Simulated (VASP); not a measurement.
# Si (a cell with a defect) in VASP: notebook

Runs on Si (a cell with a defect). Level: LDA. Tasks: single point.

Everything below comes from runs of VASP 6.6.1. Logs are shortened: lines on timing, memory, paths and dates and some standing lists are left out, and cuts for length are marked.

**1. The cell of the first run**

The cell holds a defect, 63 atoms: a = 10.860 Å, b = 10.860 Å, c = 10.860 Å, α = 90.00°, β = 90.00°, γ = 90.00°.

**2. Single point, LDA**

Input file INCAR:

```
SYSTEM = Si
PREC = Accurate ; ENCUT = 520
EDIFF = 1E-7 ; ISMEAR = 0
SIGMA = 0.05 ; LREAL = Auto
LASPH = .True. ; NELM = 100
ALGO = Normal ; ISIF = 2
LWAVE = .False. ; LCHARG = .False.
GGA = CA ; NBANDS = 163
NELECT = 250.0
```

Input file KPOINTS:

```
regular mesh
0
Gamma
  1 1 1
  0 0 0
```

Input file POSCAR:

```
Si
1.0
   10.8600000000      0.0000000000      0.0000000000
    0.0000000000     10.8600000000      0.0000000000
    0.0000000000      0.0000000000     10.8600000000
Si
63
Direct
    0.5024820442      0.0007347145     -0.0000265193
    0.6238750460      0.1276024862      0.1261475138
    0.7499622468      0.2500923573      0.0000387661
    0.8724282689      0.3761883978      0.1261612339
    0.7500407919      0.0007319521      0.2475616943
    0.8770168508      0.1230209024      0.3753766114
    0.0010999079     -0.0010569982     -0.0027353591
    0.1235606814      0.1246655617      0.1243430939
    0.2492432781      0.2511343462      0.0011093002
    0.3734170350      0.3815994475      0.1316041436
    0.4983235727      0.5017246777      0.0025656538
    0.6184162983      0.6266408840      0.1316287293
    0.7489026703      0.7508035912      0.0011214549
    0.8753848987      0.8764765193      0.1243492634
    0.2501001842      0.0000270718      0.2495697053
    0.3749493554      0.1251374770      0.3750418048
    0.4983983425      0.2525220994      0.2516237569
    0.6185337937      0.3815060773      0.3765895028
    0.7475082873      0.5016658379      0.2516399632
    0.8749168508      0.6251040516      0.3750386740
    0.5004117864      0.0000856354      0.4999447514
    0.6257119705      0.1246693370      0.6264999079
    0.7489622468      0.2510869245      0.5007704420
    0.8753847145      0.3743306630      0.6265010129
    0.7528010129     -0.0011007366      0.7488778085
    0.8750873849      0.1249655617      0.8749186924
   -0.0007017495      0.4975588398     -0.0000305709
    0.1242633517      0.6262866483      0.1251268877
    0.2500191529      0.7500425414     -0.0005729282
    0.3737502762      0.8757971455      0.1251494475
   -0.0007002762      0.2500058011      0.2475586556
    0.1241819521      0.3751842541      0.3763139963
    0.2471588398      0.5088165746      0.2588660221
    0.2941933702      0.7058619705      0.4556872928
    0.4911639963      0.7528686004      0.2589204420
    0.6248507366      0.8758587477      0.3763173112
    0.0079397790     -0.0078943831      0.4979356354
    0.1264191529      0.1218058932      0.6236011971
    0.2500038674      0.2494819521      0.4999808471
    0.3737441989      0.3751480663      0.6257720994
    0.4914389503      0.5085955801      0.5029067219
    0.6249095764      0.6262957643      0.6257522099
    0.7505794659      0.7500553407      0.4999785451
    0.8782321363      0.8736463168      0.6236188766
    0.2520511050     -0.0078638122      0.7421287293
    0.3746617864      0.1230396869      0.8730422652
    0.5024798343      0.2500137201      0.7507627072
    0.6238151934      0.3762344383      0.8776505525
    0.7500369245      0.4975639963      0.7507616943
    0.8770003683      0.6253879374      0.8730399632
    0.0000383057      0.7499335175      0.2495564457
    0.1381962247      0.8618430939      0.3725739411
   -0.0000352670      0.4996366483      0.4999388582
    0.1381623389      0.6225672192      0.6118670350
    0.3774755064      0.8618805709      0.6118707182
    0.0011599448      0.2472305709      0.7488616943
    0.1235580110      0.3743423573      0.8746132597
    0.2501180479      0.4996082873      0.7499930018
    0.3749583794      0.6250983425      0.8750755064
    0.5004535912      0.7499218232      0.7499780847
    0.6256943831      0.8764783610      0.8746172192
    0.0079080110      0.7480059853      0.7421302026
    0.1263583794      0.8736895948      0.8718348987
```

Potentials or basis: VASP PAW LDA potentials, release 64 (Si).

On the command line:

```bash
$ cat potpaw_LDA.64/Si/POTCAR > POTCAR
$ mpirun -np 1 vasp_gam > vasp.out
```

OUTCAR:

```text
SYSTEM = Si
   PREC = Accurate
   ENCUT = 520
   EDIFF = 1E-7
   ISMEAR = 0
   LREAL = Auto
   LASPH = .True.
   NELM = 100
   ISIF = 2
   GGA = CA
   NELECT = 250.0

 ion  position               nearest neighbor table
   1  0.502  0.001  1.000-  61 2.34   2 2.35  46 2.36  30 2.38
   2  0.624  0.128  0.126-   1 2.35   5 2.35   3 2.35  17 2.36
   3  0.750  0.250  0.000-  48 2.35   4 2.35   2 2.35  26 2.35
   4  0.872  0.376  0.126-  27 2.35  31 2.35   3 2.35  19 2.36
   5  0.750  0.001  0.248-  14 2.34   2 2.35   6 2.36  36 2.38
   6  0.877  0.123  0.375-   5 2.36  31 2.36  23 2.39  37 2.41
[... 25 lines left out ...]
  32  0.124  0.375  0.376-  53 2.33  33 2.35  39 2.35  31 2.38
  33  0.247  0.509  0.259-  32 2.35  28 2.35  10 2.39  34 3.07
  34  0.294  0.706  0.456-  52 2.56  55 2.56  54 2.56  35 3.07  33 3.07  41 3.07
  35  0.491  0.753  0.259-  36 2.35  30 2.35  12 2.39  34 3.07
  36  0.625  0.876  0.376-  21 2.33  35 2.35  43 2.35   5 2.38
  37  0.008  0.992  0.498-  38 2.35  44 2.35   6 2.41  52 2.42
  38  0.126  0.122  0.624-  45 2.35  37 2.35  39 2.35  56 2.36
  39  0.250  0.249  0.500-  16 2.35  38 2.35  32 2.35  40 2.35
  40  0.374  0.375  0.626-  58 2.33  41 2.35  39 2.35  47 2.38
[... 21 lines left out ...]
  62  0.008  0.748  0.742-  44 2.35  63 2.35  50 2.41  54 2.42
  63  0.126  0.874  0.872-  62 2.35  45 2.35  29 2.35   7 2.36

  LATTYP: Found a simple cubic cell.
 ALAT       =    10.8600000000

  Lattice vectors:

 A1 = (  10.8600000000,   0.0000000000,   0.0000000000)
 A2 = (   0.0000000000,  10.8600000000,   0.0000000000)
 A3 = (   0.0000000000,   0.0000000000,  10.8600000000)

Analysis of symmetry for initial positions (statically):
=====================================================================
 Subroutine PRICEL returns:
 Original cell was already a primitive cell.

 Routine SETGRP: Setting up the symmetry group for a
 simple cubic supercell.

 Subroutine GETGRP returns: Found  1 space group operations
 (whereof  1 operations were pure point group operations)
 out of a pool of 48 trial point group operations.

The static configuration has the point symmetry C_1 .

Analysis of symmetry for dynamics (positions and initial velocities):
=====================================================================
 Subroutine PRICEL returns:
 Original cell was already a primitive cell.

 Routine SETGRP: Setting up the symmetry group for a
 simple cubic supercell.

 Subroutine GETGRP returns: Found  1 space group operations
 (whereof  1 operations were pure point group operations)
 out of a pool of 48 trial point group operations.

The dynamic configuration has the point symmetry C_1 .

[... 204 lines left out ...]
   POTIM  = 0.5000    time-step for ionic-motion
   TEBEG  =    0.0;   TEEND  =   0.0 temperature during run
   PSTRESS=    0.0 pullay stress
   NELECT =     250.0000    total number of electrons
   NUPDOWN=      -1.0000    fix difference up-down
   EMIN   =  10.00;   EMAX   =-10.00  energy-range for DOS
   EFERMI =   0.00;   METHOD = LEGACY
   ISMEAR =     0;   SIGMA  =   0.05  broadening in eV -4-tet -1-fermi 0-gaus
   EFERMI_NEDOS =   21; number of points for ismear=-14 and -15
   IALGO  =     38    algorithm
   IMIX   =      4    mixing-type and parameters
     AMIX     =   0.40;   BMIX     =  1.00
     AMIX_MAG =   1.60;   BMIX_MAG =  1.00
  volume/ion in A,a.u.               =      20.33       137.20
  Fermi-wavevector in a.u.,A,eV,Ry     =   0.949639  1.794557 12.269916  0.901813
  Thomas-Fermi vector in A             =   2.077940
   LORBIT       =      0    0 simple, 1 ext, 2 COOP (PROOUT), +10 PAW based schemes
   GGA     = CA    functional components
   LHFCALC =     F    Hartree Fock is set to
   AEXX    =    0.0000 exact exchange contribution
   IVDW    =     0    specifies the selected vdW correction
   LEPSILON=     F    determine dielectric tensor
   LRPA    =     F    only Hartree local field effects (RPA)
 non-spin polarized calculation
 Gauss-broadening in eV      SIGMA  =   0.05
  energy-cutoff  :      520.00
  volume of cell :     1280.82
 maximum number of plane-waves:     17229
 NGX is ok and might be reduce to    84
   NGX = 41   NGY = 41   NGZ = 41

 number of electron     249.9999991 magnetization

 Free energy of the ion-electron system (eV)
  ---------------------------------------------------
  ext. energy  EPLUGINS =         0.00000000
  ---------------------------------------------------
  free energy    TOTEN  =      -377.17718562 eV

  energy without entropy =     -377.17718562  energy(sigma->0) =     -377.17718562

 E-fermi :   5.6505     XC(G=0):  -9.5212

 val. band max:        5.3811487996   @ k =   0.0000   0.0000   0.0000
 cond. band min:       6.1009091329   @ k =   0.0000   0.0000   0.0000
 fundamental gap:      0.7197603333
 Fermi energy:         5.6505118491

 k-point     1 :       0.0000    0.0000    0.0000
  band No.  band energies     occupation
      1      -6.2209      2.00000
      2      -5.1864      2.00000
      3      -5.1862      2.00000
      4      -5.1462      2.00000
      5      -5.1459      2.00000
      6      -5.1244      2.00000
[... 129 lines left out ...]
    136       6.7472      0.00000
    137       6.7865      0.00000
 [bands above 137 left out]

------------------------ aborting loop because EDIFF is reached ----------------------------------------

  FORCE on cell =-STRESS in cart. coord.  units (eV):
  Direction    XX          YY          ZZ          XY          YZ          ZX
  --------------------------------------------------------------------------------------
  -------------------------------------------------------------------------------------
  Total      -36.1693490    -36.1678330    -36.1797112      2.4042963     -2.4441960      2.4514417
  in kB      -45.2440838    -45.2421875    -45.2570458      3.0075239     -3.0574343      3.0664980
  external PRESSURE =     -45.2477724 kB  Pullay stress =       0.0000000 kB

 VOLUME and BASIS-vectors are now :
 -----------------------------------------------------------------------------
  energy-cutoff  :      520.00
  volume of cell :     1280.82
      direct lattice vectors                 reciprocal lattice vectors
    10.860000000  0.000000000  0.000000000     0.092081031  0.000000000  0.000000000
     0.000000000 10.860000000  0.000000000     0.000000000  0.092081031  0.000000000
     0.000000000  0.000000000 10.860000000     0.000000000  0.000000000  0.092081031

 POSITION                                       TOTAL-FORCE (eV/Angst)
 -----------------------------------------------------------------------------------
      5.45696      0.00798     10.85971         0.004413     -0.001273     -0.002984
      6.77528      1.38576      1.36996         0.002695     -0.007568     -0.002645
      8.14459      2.71600      0.00042        -0.000623      0.004942      0.001336
      9.47457      4.08541      1.37011         0.007586     -0.003290     -0.002612
      8.14544      0.00795      2.68852         0.003452      0.000189     -0.004060
      9.52440      1.33601      4.07659         0.010419     -0.010438      0.005270
[... 55 lines left out ...]
      0.08588      8.12335      8.05953        -0.001926     -0.003450      0.003100
      1.37225      9.48827      9.46813        -0.000817      0.000846     -0.002264
 -----------------------------------------------------------------------------------
    total drift:                                0.000317      0.005996     -0.002769

  FREE ENERGIE OF THE ION-ELECTRON SYSTEM (eV)
  ---------------------------------------------------
  free  energy   TOTEN  =      -377.1771856198 eV

  energy  without entropy=     -377.1771856198  energy(sigma->0) =     -377.17718562
```

Run time: 4.8 min. Hardware: 1 thread of Intel Xeon Platinum 8259CL at 2.50GHz (Skylake/Cascade Lake), shared host; peak memory 0.68 GiB.

What came out:

```
Free energy   : -377.1772 eV
Largest force : 0.575 eV/Å
```

Forces on the atoms (eV/Å):
```
Si   0.004 -0.001 -0.003
Si   0.003 -0.008 -0.003
Si  -0.001  0.005  0.001
Si   0.008 -0.003 -0.003
Si   0.003  0.000 -0.004
Si   0.010 -0.010  0.005
Si   0.001 -0.001  0.000
Si   0.011 -0.008 -0.002
Si  -0.006 -0.011 -0.011
Si   0.015 -0.029 -0.028
Si   0.002 -0.001 -0.012
Si   0.028 -0.015 -0.028
Si   0.011  0.005 -0.011
Si   0.008 -0.011 -0.002
Si  -0.007  0.004  0.001
Si   0.003 -0.010 -0.003
Si  -0.001 -0.013  0.001
Si   0.030 -0.030 -0.019
Si   0.013  0.000  0.000
Si   0.009 -0.003 -0.003
Si   0.000  0.005  0.009
Si   0.000 -0.008 -0.013
Si   0.012 -0.012  0.010
Si   0.008  0.001 -0.013
Si   0.000 -0.001  0.000
Si   0.001 -0.001 -0.001
Si   0.002 -0.004 -0.003
Si   0.001  0.010 -0.002
Si   0.001 -0.001 -0.007
Si  -0.010 -0.002 -0.002
Si   0.000 -0.004 -0.004
Si   0.002 -0.003  0.011
Si  -0.005 -0.077 -0.080
Si  -0.331  0.331  0.334
Si   0.077  0.007 -0.080
Si   0.003 -0.001  0.010
Si  -0.003  0.003  0.001
Si  -0.003 -0.001  0.002
Si   0.001 -0.009  0.000
Si  -0.011 -0.005  0.000
Si   0.075 -0.075  0.005
Si   0.005  0.011  0.001
Si   0.007 -0.001  0.000
Si   0.001  0.002  0.001
Si   0.003  0.002  0.003
Si  -0.008 -0.009 -0.010
Si   0.004 -0.004 -0.001
Si   0.003 -0.003 -0.009
Si   0.004 -0.004 -0.001
Si   0.009  0.008 -0.010
Si  -0.003  0.007  0.001
Si   0.005 -0.004 -0.004
Si  -0.005 -0.002  0.008
Si   0.006  0.003 -0.008
Si  -0.002 -0.006 -0.008
Si   0.000  0.000  0.000
Si   0.012 -0.001 -0.008
Si  -0.006 -0.001  0.004
Si   0.002 -0.003 -0.008
Si   0.000  0.007  0.004
Si   0.001 -0.012 -0.008
Si  -0.002 -0.003  0.003
Si  -0.001  0.001 -0.002
```

Levels at points of the mesh, in eV from the Fermi level:
```
           k point  band 122  band 123  band 124  band 125  band 126  band 127  band 128  band 129
(0.00, 0.00, 0.00)     -1.00     -0.41     -0.41     -0.27      0.45      0.45      0.54      0.62
```

Caveat: the k points lie up to 0.58 Å⁻¹ apart; the cell carries a net charge on a neutralising background, which shifts energy and pressure; the cell is charged against a uniform background, so pressure and absolute levels hang on convention.

[end of part 1 of 2]
